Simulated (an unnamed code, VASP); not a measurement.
# SnS2 in two plane-wave programs, part 2 of 2

One calculation is typed for both programs; each brings its own data sets. How far apart do they land? The structure shown is the end of the unnamed-code relaxation below.

VASP 6.6.1 and the unnamed code.

So far. Step 6 (VASP: single point, PBE, pair 2): The run ends at a pressure of -0.02 GPa, with forces up to 0.0044 eV/Å.

### 7. Differences

What differs besides the data sets and the points named for the pairs above, as far as they apply: fixed occupations in the unnamed code, narrow Gaussian smearing in VASP; the cutoff is 420 eV in the unnamed code and 400 eV in VASP. Total energies have different zeros and are not compared.

Both answers:

```csv
quantity,unnamed code,VASP,difference
gap on the k mesh (eV),1.637,1.636,+0.001
```

The largest component of a force difference here is 5 meV/Å. A gap on the mesh is an upper bound, since the band edges may lie between its points. Where the cell holds vacuum, a pressure given here is an average over it and none of the material.

### 8. The unnamed code: relaxation, PBE

This run makes the geometry at which the two programs are then compared.

The structure compared here is the end of the unnamed-code relaxation.

input.yaml

```yaml
crystal:
  lattice:
    - [3.7028723551, 0.0, 0.0]
    - [-1.8514361776, 3.2067815265, 0.0]
    - [0.0, 0.0, 29.504]
  atoms:
    - { symbol: Sn, position: [0.0, 0.0, 0.3389370933] }
    - { symbol: S, position: [0.3333333333, 0.6666666667, 0.3890131407] }
    - { symbol: S, position: [0.6666666667, 0.3333333333, 0.2888610458] }
  periodic: [true, true, false]
kpoints:
  mp_grid: { grid: [9, 9, 1] }
hamiltonian:
  xc: pbe
  pseudopotentials: { kind: paw, paw: { folder: soft_1 } }
scf:
  occupations: { method: gaussian, width: 0.02 }
output:
  forces: true
  stress: true
  eigenvalues: true
  write_density: true
  write_potential: true
  elf: true
  volumetric_format: npy
relax:
  adjacent_minimum: "off"
  f_tol: 0.005
  max_steps: 80
  cell: { stress_2d_tol: 0.02 }
```

The run is started by

```console
dft run input.yaml --threads 4 --pin off --max-ram 16384MiB --backend cpu --events-out ev --progress --plain --runs-dir out
```

Numbers of over 12 decimals in the logs are rounded to 6 here.

Output:

```text
[...]
Crystal: 3 atoms, lattice volume = 350.339 Å³
Basis set: ecut = 420 eV, 6843 PW (Γ), exchange–correlation on 50×50×400 points (8 copies of the dense FFT grid, shifted against one another)
Bands: 17, of which v1, the nominal top of the filled ones, is band 13 counted from 1 (12 counted from 0)
Symmetry: 12 space group operations
[...]
k-points: 12 of 81
[...]
--- Relaxed structure (3 steps of the walk, 2 accepted, 1 SCFs on fresh bases) ---
[...]
cell:  # Å, volume = 350.1545 Å³
    - [3.701895, 2.8859869684007077e-11, 0]
    - [-1.850948, 3.205935, 0]
    - [0, 0, 29.504]
  atoms:
    - { symbol: Sn, position: [0, 0, 0.338937] }
    - { symbol: S, position: [0.333333, 0.666667, 0.389044] }
    - { symbol: S, position: [0.666667, 0.333333, 0.288831] }
[key lines of the parts left out:]
SCF converged after 12 iterations
Free energy (F): -7829.555467 eV
Fermi energy:    -6.018413 eV
P = ½ c Tr σ = -0.0125 N/m
```

It took 6.3 s on 4 threads of Arm Neoverse V2, shared host; peak memory 0.61 GiB.

### 9. VASP: single point, PBE, pair 3

The same cell, functional, mesh and smearing now go to VASP, with its own data sets.

INCAR

```
SYSTEM = SnS2
PREC = Accurate
ENCUT = 400
EDIFF = 1E-06
NELM = 120
ISMEAR = 0
SIGMA = 0.02
LREAL = .FALSE.
ALGO = Normal
GGA = PE
NBANDS = 19
LORBIT = 11
LWAVE = .FALSE.
LCHARG = .FALSE.
ISIF = 2
LDIPOL = .TRUE.
IDIPOL = 3
DIPOL = 0.5 0.5 0.339
LVHAR = .TRUE.
LASPH = .TRUE.
GGA_COMPAT = .FALSE.
EFERMI = MIDGAP
NELMDL = -8
KPAR = 2
```

POSCAR

```
SnS2
1.0
    3.7018951047      0.0000000000      0.0000000000
   -1.8509475524      3.2059352028      0.0000000000
    0.0000000000      0.0000000000     29.5040000000
Sn S
1 2
Direct
    0.0000000000      0.0000000000      0.3389370933
    0.3333333333      0.6666666667      0.3890436592
    0.6666666667      0.3333333333      0.2888305273
```

KPOINTS

```
Automatic mesh
0
Gamma
9 9 1
0 0 0
```

The projector-augmented-wave data sets are Sn_d and S (PBE family, release 64).

The run is started by

```console
mpirun -np 2 vasp_std
```

Output:

```text
[... set-up lines as in an earlier step ...]
 entering main loop
       N       E                     dE             d eps       ncg     rms          rms(c)
DAV:   1     0.172102329008E+03    0.17210E+03   -0.96254E+03   552   0.856E+02
DAV:   2     0.797452401735E+01   -0.16413E+03   -0.16133E+03   605   0.216E+02
DAV:   3    -0.131768808982E+02   -0.21151E+02   -0.21087E+02   585   0.882E+01
DAV:   4    -0.137251533214E+02   -0.54827E+00   -0.54744E+00   669   0.176E+01
[...]
DAV:  22    -0.132132128922E+02   -0.28313E-05   -0.31683E-08   480   0.696E-04    0.751E-04
DAV:  23    -0.132132145013E+02   -0.16091E-05   -0.18065E-08   456   0.566E-04    0.633E-04
DAV:  24    -0.132132154222E+02   -0.92085E-06   -0.16263E-08   464   0.645E-04
   1 F= -.13213215E+02 E0= -.13213215E+02  d E =0.000000E+00
```

Hardware: 2 MPI ranks of Intel Xeon 6975P-C (Granite Rapids), shared host.

Parts of OUTCAR (step 9):

```text
  Total       -0.0643054     -0.0643054     -0.0434273      0.0000000      0.0000000      0.0000000
  in kB       -0.2942378     -0.2942378     -0.1987071      0.0000000      0.0000000      0.0000000
  external PRESSURE =      -0.2623942 kB  Pullay stress =       0.0000000 kB

 POSITION                                       TOTAL-FORCE (eV/Angst)
 -----------------------------------------------------------------------------------
      0.00000      0.00000     10.00000        -0.000000     -0.000000      0.000000
     -0.00000      2.13729     11.47834        -0.000000      0.000000     -0.005511
      1.85095      1.06865      8.52166         0.000000     -0.000000      0.005511
 -----------------------------------------------------------------------------------
    total drift:                                0.000000     -0.000000      0.000060

  FREE ENERGIE OF THE ION-ELECTRON SYSTEM (eV)
  ---------------------------------------------------
  free  energy   TOTEN  =       -13.2132154222 eV

  energy  without entropy=      -13.2132154222  energy(sigma->0) =      -13.21321542

[... 1 part as in an earlier step ...]

[... 2 further parts left out ...]
[key lines of the parts left out:]
E-fermi :  -3.8081
```

The run ends at a pressure of -0.03 GPa, with forces up to 0.0055 eV/Å.

### 10. Side by side

Compared:

```csv
quantity,unnamed code,VASP,difference
gap on the k mesh (eV),1.637,1.636,+0.001
```

The largest component of a force difference here is 5 meV/Å. A gap on the mesh is an upper bound, since the band edges may lie between its points. Where the cell holds vacuum, a pressure given here is an average over it and none of the material.

### 11. Outcome

```yaml
difference_in_gap_on_the_k_mesh_single_point_pbe_pair_1: 4.0e-4 eV
difference_in_gap_on_the_k_mesh_single_point_pbe_pair_2: 5.9e-4 eV
difference_in_gap_on_the_k_mesh_single_point_pbe_pair_3: 6.1e-4 eV
```

The difference in gap on the k mesh is 6.1e-4 eV (single point, PBE, pair 3), within the 0.08 eV picked in this series as the mark of a large difference. Such differences can come from data sets, numerical settings and the points named under the comparisons, not from the functional's error against experiment.

[Lines on the potential files, build, host, timing and source positions are cut from VASP's logs without a mark.]

[Logs are printed without paths, hosts, clocks, repeated set-up lines and the standing remarks that a program may print on its own settings, such as how far it seeks lower states.]

[Hosts, paths, dates, database ids (printed as entryN), source tags and the programs' standing remarks are cut or masked in the printed files.]

[VASP runs that did not converge can be left out without a line of their own.]
